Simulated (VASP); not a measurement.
Level of theory: PBE GGA, VASP's PBE PAW potentials (set 64) (plane waves; VASP 6.6.1).

The input files of a VASP run:

POSCAR:
```
GaCuSe2
1.0
 -2.7503850000   2.7503850000   5.4540660000
  2.7503850000  -2.7503850000   5.4540660000
  2.7503850000   2.7503850000  -5.4540660000
Ga Cu Se
2 2 4
Cartesian
  2.7503850000   0.0000000000   2.7270330000
  0.0000000000   0.0000000000   5.4540660000
 -0.0000000000   2.7503850000   2.7270330000
  0.0000000000   0.0000000000   0.0000000000
  1.3751925000   1.3543995894  -1.3635165000
  1.3543995894   4.1255775000   1.3635165000
  1.3751925000   1.3959854106   4.0905495000
  1.3959854106  -1.3751925000   6.8175825000
```

File KPOINTS:
```
Automatic mesh
0
Gamma
 4 4 4
0 0 0
```

INCAR:
```
SYSTEM = GaCuSe2
PREC = Accurate
ENCUT = 120
EDIFF = 1E-6
NELM = 100
ALGO = Normal
LREAL = .FALSE.
LASPH = .TRUE.
ISMEAR = -1
SIGMA = 0.136
GGA = PE
LMAXMIX = 4
LWAVE = .FALSE.
LCHARG = .FALSE.
ISIF = 2
```

POTCAR, in this order: Ga_d Cu Se (PBE.64 set). Program: vasp_std.

What VASP printed:

File OSZICAR:
```
       N       E                     dE             d eps       ncg     rms          rms(c)
DAV:   1     0.275068870925E+03    0.27507E+03   -0.15414E+04  1511   0.511E+02
DAV:   2     0.825439829799E+02   -0.19252E+03   -0.18851E+03  1369   0.165E+02
DAV:   3     0.716370978741E+02   -0.10907E+02   -0.10590E+02  1436   0.355E+01
DAV:   4     0.713272507533E+02   -0.30985E+00   -0.30648E+00  1417   0.553E+00
DAV:   5     0.713199709019E+02   -0.72799E-02   -0.72619E-02  1529   0.862E-01    0.116E+02
DAV:   6     0.187529866784E+03    0.11621E+03   -0.62982E+03  2195   0.129E+02    0.760E+01
DAV:   7     0.261215774645E+03    0.73686E+02   -0.67830E+02  1382   0.116E+02    0.352E+01
DAV:   8     0.291524354716E+03    0.30309E+02   -0.18288E+02  1303   0.137E+02    0.136E+01
DAV:   9     0.292066632929E+03    0.54228E+00   -0.40392E+01  1390   0.295E+01    0.881E+00
DAV:  10     0.292061487835E+03   -0.51451E-02   -0.16860E+00  1368   0.523E+00    0.590E+00
DAV:  11     0.292479049366E+03    0.41756E+00   -0.11031E+00  1411   0.647E+00    0.266E+00
DAV:  12     0.292467926647E+03   -0.11123E-01   -0.82624E-01  1350   0.502E+00    0.201E+00
DAV:  13     0.292534301835E+03    0.66375E-01   -0.21298E-01  1222   0.235E+00    0.857E-01
DAV:  14     0.292541684690E+03    0.73829E-02   -0.47802E-02  1478   0.130E+00    0.716E-01
DAV:  15     0.292543011883E+03    0.13272E-02   -0.20348E-02  1311   0.558E-01    0.205E-01
DAV:  16     0.292542803451E+03   -0.20843E-03   -0.12901E-03  1318   0.164E-01    0.899E-02
DAV:  17     0.292542918165E+03    0.11471E-03   -0.26148E-04  1212   0.929E-02    0.323E-02
DAV:  18     0.292542939675E+03    0.21510E-04   -0.63605E-05  1409   0.491E-02    0.591E-03
DAV:  19     0.292542941104E+03    0.14295E-05   -0.11790E-05  1274   0.208E-02    0.954E-03
DAV:  20     0.292542941654E+03    0.54912E-06   -0.16462E-06   709   0.660E-03
   1 F= 0.29254294E+03 E0= 0.29259992E+03  d E =-.113953E+00
```

File OUTCAR:
```
------------------------ aborting loop because EDIFF is reached ----------------------------------------
  FORCE on cell =-STRESS in cart. coord.  units (eV):
  Direction    XX          YY          ZZ          XY          YZ          ZX
  --------------------------------------------------------------------------------------
  Total    -1556.7906425  -1556.7906425  -1554.8702149      0.0000000     -0.0000000      0.0000000
  in kB   -15113.7917157 -15113.7917157 -15095.1476278      0.0000000     -0.0000000      0.0000000
  external PRESSURE =  -15107.5770198 kB  Pullay stress =       0.0000000 kB
  volume of cell :      165.03
      direct lattice vectors                 reciprocal lattice vectors
    -2.750385000  2.750385000  5.454066000     0.000000000  0.181792731  0.091674725
     2.750385000 -2.750385000  5.454066000     0.181792731  0.000000000  0.091674725
     2.750385000  2.750385000 -5.454066000     0.181792731  0.181792731  0.000000000
 POSITION                                       TOTAL-FORCE (eV/Angst)
 -----------------------------------------------------------------------------------
      2.75039     -0.00000      2.72703        -0.000000      0.000000      0.000000
      0.00000      0.00000      5.45407        -0.000000     -0.000000      0.000000
     -0.00000      2.75039      2.72703         0.000000      0.000000      0.000000
      0.00000      0.00000      0.00000        -0.000000      0.000000     -0.000000
      1.37519      1.35440     -1.36352         0.000000     -0.881817     -0.000000
      1.35440      4.12558      1.36352        -0.881817      0.000000     -0.000000
      1.37519      1.39599      4.09055        -0.000000      0.881817     -0.000000
      1.39599     -1.37519      6.81758         0.881817     -0.000000     -0.000000
 -----------------------------------------------------------------------------------
    total drift:                                0.000116      0.000116      0.000018
  FREE ENERGIE OF THE ION-ELECTRON SYSTEM (eV)
  ---------------------------------------------------
  free  energy   TOTEN  =       292.5429416536 eV

  energy  without entropy=      292.6568944541  energy(sigma->0) =      292.59991805
```
(Selected blocks of OUTCAR.)

ENCUT = 120 is far too low for these elements. The electronic loop converges, but the large positive total energy, the huge negative pressure and the forces are artefacts of the small basis and say nothing about the real crystal.

The structure comes from a computed database's GaCuSe2 entry, with the cell scaled; how it stands against other phases isn't given here. The cell was not relaxed at this level. The k-mesh is coarse (spacing up to 0.40 per Å, 2π included), so the numbers may not be converged in it. The run is one of a series of settings (ENCUT = 120 against the base run), some of them coarse on purpose.
